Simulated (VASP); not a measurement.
Computed with PBEsol GGA, VASP's PBE PAW potentials (set 64) (plane waves; VASP). For the first row: Numerical set-up: 400 eV cut-off, 8×8×8 Γ-centred mesh, tetrahedra with Blöchl corrections, potentials Mg Sn_d.

```json
[
 {"system": "MgSn3 (space group Pm-3m)", "energy (eV/atom)": "-3.6816"},
 {"system": "Mg (hcp)", "energy (eV/atom)": "-1.7234"},
 {"system": "Sn (beta)", "energy (eV/atom)": "-4.2599"}
]
```

The references are the elements' solids at the same level; no temperature or zero-point terms are added.

Q: What is the formation energy per atom of MgSn$_{3}$?

A: The references average (1×(-1.7234) + 3×(-4.2599))/4 = -3.6258 eV, so the formation energy is -3.6816 − (-3.6258) = -0.056 eV/atom.
